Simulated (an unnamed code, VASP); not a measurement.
## AlRh (Al-Rh stack, (111) layers) in two plane-wave programs

One calculation is typed for both programs; each brings its own data sets. How far apart do they land? The cell is taken from a series of runs on this material, whose earlier steps may have relaxed, scaled, displaced or heated it; both programs get it as it stands.

Program: the unnamed code. Level of theory: plane waves, with VASP 6.6.1 beside it; PBEsol. Results are calculated unless marked as measured.

## 1. Set-up

The cell holds 2 atoms: 1 Al and 1 Rh. Cell: a = 2.710 Å, b = 2.710 Å, c = 28.188 Å, α = 90.0°, β = 90.0°, γ = 120.0°. It derives from AlRh. Vacuum lies along c.

Structure file:

```
Al Rh
1.0
     2.70957    0.00000    0.00000
    -1.35478    2.34656    0.00000
     0.00000    0.00000   28.18786
Al Rh
1 1
Direct
  0.00000 0.00000 0.19974
  0.33333 0.66667 0.26833
```

## 2. VASP: zone-centre phonons, PBEsol

Second derivatives magnify differences that forces hide, and they need a tight electronic threshold.

Lines of VASP's logs that name or quote its potential files are left out.

Input file INCAR:

```
SYSTEM = AlRh
PREC = Accurate
ENCUT = 500
EDIFF = 1E-08
NELM = 120
ISMEAR = 1
SIGMA = 0.2
LREAL = .FALSE.
ALGO = Normal
GGA = PS
NBANDS = 15
LASPH = .TRUE.
LORBIT = 11
LWAVE = .FALSE.
LCHARG = .FALSE.
ISIF = 2
IBRION = 8
GGA_COMPAT = .FALSE.
NELMDL = -8
KPAR = 2
```

Input file POSCAR:

```
AlRh
1.0
    2.7095700878     -0.0000029110      0.0000000000
   -1.3547825229      2.3465579848      0.0000000000
    0.0000000000      0.0000000000     28.1878614963
Al Rh
1 1
Direct
    0.0000000000      0.0000000000      0.1997398737
    0.3333333333      0.6666666667      0.2683314626
```

Input file KPOINTS:

```
Automatic mesh
0
Gamma
6 6 1
0 0 0
```

PAW data sets: Al and Rh_pv (PBE family, release 64).

On the command line:

```
mpirun -np 2 vasp_std
```

Numbers of over 12 decimals in the logs are rounded to 6 here.

Output:

```text
[banner, memory and clock lines left out]
running    2 mpi-ranks, on    1 nodes
 distrk:  each k-point on    1 cores,    2 groups
 distr:  one band on    1 cores,    1 groups

 POSCAR found type information on POSCAR AlRh
 POSCAR found :  2 types and       2 ions
|                                                                             |
|               ----> ADVICE to this user running VASP <----                  |
|                                                                             |
|     You enforced a specific xc type in the INCAR file but a different       |
|     [... a line on the potential file left out ...]
|     I HOPE YOU KNOW WHAT YOU ARE DOING!                                     |
|                                                                             |

 LDA part: xc-table for (Slater+PW92), standard interpolation
 POSCAR, INCAR and KPOINTS ok, starting setup
 FFT: planning ... GRIDC
 FFT: planning ... GRID_SOFT
 FFT: planning ... GRID
 WAVECAR not read
 entering main loop
       N       E                     dE             d eps       ncg     rms          rms(c)
DAV:   1     0.755001664157E+02    0.75500E+02   -0.94605E+03   282   0.867E+02
DAV:   2    -0.107170511194E+02   -0.86217E+02   -0.83407E+02   273   0.208E+02
DAV:   3    -0.126525063965E+02   -0.19355E+01   -0.19239E+01   287   0.337E+01
DAV:   4    -0.126830190889E+02   -0.30513E-01   -0.30511E-01   316   0.424E+00
DAV:   5    -0.126833561739E+02   -0.33708E-03   -0.33708E-03   304   0.343E-01
DAV:   6    -0.126833744629E+02   -0.18289E-04   -0.18289E-04   323   0.572E-02
DAV:   7    -0.126833754343E+02   -0.97134E-06   -0.97135E-06   311   0.842E-03
DAV:   8    -0.126833755179E+02   -0.83651E-07   -0.83469E-07   286   0.194E-03    0.100E+01
DAV:   9    -0.124172499580E+02    0.26613E+00   -0.82460E+00   252   0.219E+01    0.465E+00
DAV:  10    -0.121640168685E+02    0.25323E+00   -0.71054E+00   231   0.162E+01    0.478E+00
DAV:  11    -0.116019755611E+02    0.56204E+00   -0.12958E+00   238   0.964E+00    0.116E+00
DAV:  12    -0.115943310799E+02    0.76445E-02   -0.38530E-02   267   0.143E+00    0.819E-01
DAV:  13    -0.115823609569E+02    0.11970E-01   -0.10350E-02   245   0.102E+00    0.420E-01
DAV:  14    -0.115781813322E+02    0.41796E-02   -0.32448E-03   260   0.514E-01    0.122E-01
[...]
DAV:  24    -0.115790706437E+02   -0.22305E-04   -0.14970E-06   238   0.406E-03    0.104E-03
DAV:  25    -0.115790757870E+02   -0.51433E-05   -0.10532E-07   243   0.175E-03    0.118E-03
DAV:  26    -0.115790788581E+02   -0.30711E-05   -0.76043E-08   229   0.161E-03    0.372E-04
DAV:  27    -0.115790799506E+02   -0.10925E-05   -0.16592E-08   234   0.536E-04    0.137E-04
DAV:  28    -0.115790801493E+02   -0.19871E-06   -0.11486E-09   175   0.194E-04    0.560E-05
DAV:  29    -0.115790802446E+02   -0.95307E-07   -0.72086E-10   168   0.134E-04    0.969E-06
DAV:  30    -0.115790802548E+02   -0.10269E-07    0.11829E-10   189   0.676E-05    0.182E-05
DAV:  31    -0.115790802579E+02   -0.30232E-08    0.22946E-10   154   0.426E-05
   1 F= -.11579080E+02 E0= -.11570547E+02  d E =-.255998E-01
 Linear response reoptimize wavefunctions to high precision
DAV:   1    -0.115790802592E+02   -0.13142E-08    0.24198E-10   154   0.345E-05
DAV:   2    -0.115790802592E+02    0.14552E-10    0.25448E-10   189   0.193E-05
 Linear response DOF=           4
 Linear response progress:
  Degree of freedom:   1/  4
       N       E                     dE             d eps       ncg     rms          rms(c)
RMM:   1    -0.320241761449E-02   -0.32024E-02   -0.24862E-03  1236   0.429E-01
RMM:   2    -0.309419815442E-02    0.10822E-03   -0.12376E-04   887   0.748E-02    0.397E-02
RMM:   3    -0.305697936446E-02    0.37219E-04   -0.12582E-05   912   0.249E-02    0.237E-02
RMM:   4    -0.304854102505E-02    0.84383E-05   -0.55013E-06  1004   0.190E-02    0.297E-03
RMM:   5    -0.304932947676E-02   -0.78845E-06   -0.44892E-07   980   0.441E-03    0.908E-04
RMM:   6    -0.304909373443E-02    0.23574E-06    0.18358E-08  1058   0.165E-03    0.703E-04
RMM:   7    -0.304887909152E-02    0.21464E-06   -0.36998E-08  1014   0.814E-04    0.448E-04
RMM:   8    -0.304852338215E-02    0.35571E-06    0.57398E-09   972   0.465E-04    0.687E-05
RMM:   9    -0.304856498871E-02   -0.41607E-07   -0.95775E-09  1043   0.148E-04    0.378E-05
RMM:  10    -0.304854991848E-02    0.15070E-07    0.29226E-09  1040   0.582E-05    0.116E-05
RMM:  11    -0.304855126839E-02   -0.13499E-08    0.10888E-09  1121   0.191E-05    0.315E-06
 first order change of Fermi-energy   0.30438E-05
 force on displaced ion       1 direction 1 :  -1.672   0.000  -0.000
 Linear response progress:
  Degree of freedom:   2/  4
       N       E                     dE             d eps       ncg     rms          rms(c)
RMM:   1    -0.222099159543E-01   -0.22210E-01    0.30913E-02   439   0.140E+00
RMM:   2    -0.224908427150E-01   -0.28093E-03   -0.17524E-03   341   0.209E-01    0.301E-01
RMM:   3    -0.268294969272E-01   -0.43387E-02   -0.52653E-03   386   0.478E-01    0.513E-01
RMM:   4    -0.226111427845E-01    0.42184E-02   -0.37708E-03   371   0.430E-01    0.105E-01
RMM:   5    -0.228635603372E-01   -0.25242E-03   -0.94363E-05   364   0.708E-02    0.181E-02
RMM:   6    -0.227924953831E-01    0.71065E-04   -0.81011E-06   349   0.202E-02    0.104E-02
RMM:   7    -0.228035242772E-01   -0.11029E-04   -0.22839E-06   352   0.107E-02    0.210E-03
RMM:   8    -0.228059828786E-01   -0.24586E-05   -0.27773E-07   356   0.426E-03    0.148E-03
RMM:   9    -0.228091461676E-01   -0.31633E-05   -0.12668E-07   362   0.198E-03    0.370E-04
RMM:  10    -0.228104435070E-01   -0.12973E-05   -0.65012E-08   390   0.106E-03    0.414E-04
RMM:  11    -0.228117505651E-01   -0.13071E-05   -0.13158E-07   376   0.115E-03    0.317E-04
RMM:  12    -0.228123137242E-01   -0.56316E-06   -0.54372E-08   388   0.491E-04    0.108E-04
RMM:  13    -0.228124420969E-01   -0.12837E-06   -0.98561E-09   402   0.240E-04    0.507E-05
RMM:  14    -0.228124884262E-01   -0.46329E-07   -0.14678E-08   406   0.228E-04    0.693E-05
RMM:  15    -0.228124888209E-01   -0.39465E-09   -0.97411E-10   387   0.507E-05    0.416E-05
 first order change of Fermi-energy   0.59213E+00
 force on displaced ion       1 direction 3 :   0.000   0.000  -7.055
 Linear response progress:
  Degree of freedom:   3/  4
       N       E                     dE             d eps       ncg     rms          rms(c)
RMM:   1    -0.356966730979E+00   -0.35697E+00    0.24217E+01   610   0.827E+01
RMM:   2    -0.486854002667E+00   -0.12989E+00   -0.15226E-01   919   0.350E+00    0.123E-01
RMM:   3    -0.486927018717E+00   -0.73016E-04   -0.31961E-03  1069   0.439E-01    0.683E-02
RMM:   4    -0.485850384232E+00    0.10766E-02   -0.51891E-04  1114   0.170E-01    0.172E-02
RMM:   5    -0.485751260809E+00    0.99123E-04   -0.55679E-05  1199   0.455E-02    0.904E-03
RMM:   6    -0.485752230785E+00   -0.96998E-06   -0.57761E-05  1158   0.219E-02    0.252E-03
RMM:   7    -0.485759934117E+00   -0.77033E-05   -0.49255E-05  1145   0.898E-03    0.312E-03
RMM:   8    -0.485770321972E+00   -0.10388E-04   -0.24942E-05  1132   0.522E-03    0.830E-04
RMM:   9    -0.485776730730E+00   -0.64088E-05   -0.79286E-06  1263   0.265E-03    0.179E-04
RMM:  10    -0.485773664431E+00    0.30663E-05   -0.46362E-06  1216   0.159E-03    0.108E-04
RMM:  11    -0.485773338753E+00    0.32568E-06   -0.29052E-06  1374   0.928E-04    0.861E-05
RMM:  12    -0.485773693394E+00   -0.35464E-06   -0.18959E-06  1170   0.637E-04    0.382E-05
RMM:  13    -0.485773486630E+00    0.20676E-06   -0.35544E-07  1160   0.420E-04    0.396E-05
RMM:  14    -0.485773482145E+00    0.44852E-08   -0.98491E-08  1332   0.274E-04    0.475E-05
 first order change of Fermi-energy   0.41186E-03
 force on displaced ion       2 direction 1 :  -1.680  -0.000  -0.002
 Linear response progress:
  Degree of freedom:   4/  4
       N       E                     dE             d eps       ncg     rms          rms(c)
RMM:   1    -0.518082198120E+00   -0.51808E+00    0.29001E+01   218   0.865E+01
RMM:   2    -0.657302115248E+00   -0.13922E+00   -0.17060E-01   315   0.353E+00    0.291E-01
RMM:   3    -0.658575302031E+00   -0.12732E-02   -0.34782E-03   341   0.476E-01    0.144E-01
RMM:   4    -0.658140045535E+00    0.43526E-03   -0.13731E-03   354   0.273E-01    0.234E-01
RMM:   5    -0.658264436816E+00   -0.12439E-03   -0.72455E-04   353   0.214E-01    0.397E-02
RMM:   6    -0.658022520060E+00    0.24192E-03   -0.68689E-05   393   0.653E-02    0.127E-02
RMM:   7    -0.658015956420E+00    0.65636E-05   -0.62631E-06   373   0.178E-02    0.471E-03
RMM:   8    -0.657991037727E+00    0.24919E-04   -0.99862E-07   371   0.755E-03    0.206E-03
RMM:   9    -0.657984670028E+00    0.63677E-05   -0.14947E-07   410   0.280E-03    0.777E-04
RMM:  10    -0.657988585327E+00   -0.39153E-05   -0.15206E-07   389   0.127E-03    0.179E-04
RMM:  11    -0.657990310156E+00   -0.17248E-05    0.12915E-07   387   0.549E-04    0.733E-05
RMM:  12    -0.657991782272E+00   -0.14721E-05    0.15702E-08   402   0.241E-04    0.472E-05
RMM:  13    -0.657992636627E+00   -0.85435E-06   -0.22294E-08   397   0.146E-04    0.298E-05
RMM:  14    -0.657993347765E+00   -0.71114E-06   -0.16519E-08   390   0.124E-04    0.198E-05
RMM:  15    -0.657993603209E+00   -0.25544E-06    0.24161E-08   399   0.794E-05    0.133E-05
RMM:  16    -0.657993694709E+00   -0.91500E-07    0.30400E-08   394   0.429E-05    0.540E-06
RMM:  17    -0.657993676250E+00    0.18459E-07    0.53318E-09   397   0.387E-05    0.359E-06
RMM:  18    -0.657993665801E+00    0.10449E-07    0.12195E-08   385   0.270E-05    0.167E-06
RMM:  19    -0.657993679602E+00   -0.13801E-07   -0.24110E-09   385   0.231E-05    0.849E-07
RMM:  20    -0.657993679888E+00   -0.28579E-09   -0.44241E-09   360   0.199E-05    0.357E-07
 first order change of Fermi-energy  -0.59130E+00
 force on displaced ion       2 direction 3 :   0.000  -0.000  -7.050
 Linear response finished
```

Hardware: 2 MPI ranks of Intel Xeon 6975P-C (Granite Rapids), shared host.

Parts of OUTCAR (step 2):

```text
ion  position               nearest neighbor table
   1  0.000  0.000  0.200-   2 2.49   2 2.49   2 2.49
   2  0.333  0.667  0.268-   1 2.49   1 2.49   1 2.49

  LATTYP: Found a hexagonal cell.
 ALAT       =     2.7095700878
 C/A-ratio  =    10.4030752418

 Subroutine GETGRP returns: Found  6 space group operations
 (whereof  6 operations were pure point group operations)

The static configuration has the point symmetry C_3v.

 Found      7 irreducible k-points:

   k-points           NKPTS =      7   k-points in BZ     NKDIM =      7   number of bands    NBANDS=     15

   dimension x,y,z NGX =    20 NGY =   20 NGZ =  210
   dimension x,y,z NGXF=    40 NGYF=   40 NGZF=  420

   ENCUT  =  500.0 eV  36.75 Ry    6.06 a.u.   4.94  4.94 51.39*2*pi/ulx,y,z

   NELECT =      18.0000    total number of electrons

 k-points in reciprocal lattice and weights: Automatic mesh
   0.00000000  0.00000000  0.00000000       0.028
   0.16666667  0.00000000  0.00000000       0.167
   0.33333333  0.00000000  0.00000000       0.167
   0.50000000  0.00000000  0.00000000       0.083
   0.16666667  0.16666667  0.00000000       0.167
   0.33333333  0.16666667  0.00000000       0.333
   0.33333333  0.33333333  0.00000000       0.056

 average (electrostatic) potential at core
       1 -82.2983       2 -84.3119

  Total        0.1871361      0.1871361      0.3037760      0.0000000     -0.0000000     -0.0000000
  in kB        1.6729183      1.6729183      2.7156292      0.0000000     -0.0000000     -0.0000000
  external PRESSURE =       2.0204886 kB  Pullay stress =       0.0000000 kB

  energy-cutoff  :      500.00
  volume of cell :      179.22
      direct lattice vectors                 reciprocal lattice vectors
     2.709570088 -0.000002911  0.000000000     0.369062467  0.213077786  0.000000000
    -1.354782523  2.346557985  0.000000000     0.000000458  0.426156365  0.000000000
     0.000000000  0.000000000 28.187861496     0.000000000  0.000000000  0.035476263

 POSITION                                       TOTAL-FORCE (eV/Angst)
 -----------------------------------------------------------------------------------
      0.00000      0.00000      5.63024         0.000000     -0.000000     -0.160962
      0.00000      1.56437      7.56369        -0.000000      0.000000      0.160962
 -----------------------------------------------------------------------------------
    total drift:                                0.000000     -0.000000     -0.000118

 Eigenvectors and eigenvalues of the dynamical matrix
 ----------------------------------------------------

   1 f  =    8.980687 THz    56.427318 2PiTHz  299.563458 cm-1    37.141119 meV
             X         Y         Z           dx          dy          dz
      0.000000  0.000000  5.630240    -0.000000   -0.000000    0.890167
      0.000002  1.564371  7.563690     0.000000    0.000000   -0.455635

   2 f  =    4.374796 THz    27.487657 2PiTHz  145.927501 cm-1    18.092696 meV
             X         Y         Z           dx          dy          dz
      0.000000  0.000000  5.630240     0.889669    0.000319    0.000000
      0.000002  1.564371  7.563690    -0.456607   -0.000164   -0.000000

   3 f  =    4.374796 THz    27.487657 2PiTHz  145.927501 cm-1    18.092696 meV
             X         Y         Z           dx          dy          dz
      0.000000  0.000000  5.630240    -0.000319    0.889669    0.000000
      0.000002  1.564371  7.563690     0.000164   -0.456607   -0.000000

   4 f/i=    0.001363 THz     0.008563 2PiTHz    0.045461 cm-1     0.005636 meV
             X         Y         Z           dx          dy          dz
      0.000000  0.000000  5.630240    -0.000000    0.000000    0.455635
      0.000002  1.564371  7.563690    -0.000000    0.000000    0.890167

   5 f/i=    0.004111 THz     0.025829 2PiTHz    0.137120 cm-1     0.017001 meV
             X         Y         Z           dx          dy          dz
      0.000000  0.000000  5.630240    -0.211465    0.404688   -0.000000
      0.000002  1.564371  7.563690    -0.412027    0.788508   -0.000000

   6 f/i=    0.004111 THz     0.025829 2PiTHz    0.137120 cm-1     0.017001 meV
             X         Y         Z           dx          dy          dz
      0.000000  0.000000  5.630240    -0.404688   -0.211465    0.000000
      0.000002  1.564371  7.563690    -0.788508   -0.412027    0.000000

 ELASTIC MODULI CONTR FROM IONIC RELAXATION (kBar)
 Direction    XX          YY          ZZ          XY          YZ          ZX
 --------------------------------------------------------------------------------
 XX        -126.4713   -117.2223   -166.9688     -0.0000     11.8807      0.0000
 YY        -117.2223   -126.4713   -166.9688     -0.0000    -11.8807     -0.0000
 ZZ        -166.9688   -166.9688   -228.8002     -0.0000      0.0000     -0.0000
 XY          -0.0000     -0.0000     -0.0000     -4.6245     -0.0000     13.9422
 YZ          11.8807    -11.8807      0.0000     -0.0000    -30.5228     -0.0000
 ZX           0.0000     -0.0000     -0.0000     13.9422     -0.0000    -42.0341
 --------------------------------------------------------------------------------
```

(Part 1 of 2 ends here.)

[Lines on the potential files, build, host, timing and source positions are cut from VASP's logs without a mark.]

[Logs are printed without paths, hosts, clocks, repeated set-up lines and the standing remarks that a program may print on its own settings, such as how far it seeks lower states.]

[Hosts, paths, dates, database ids (printed as entryN), source tags and the programs' standing remarks are cut or masked in the printed files.]

[VASP runs that did not converge can be left out without a line of their own.]
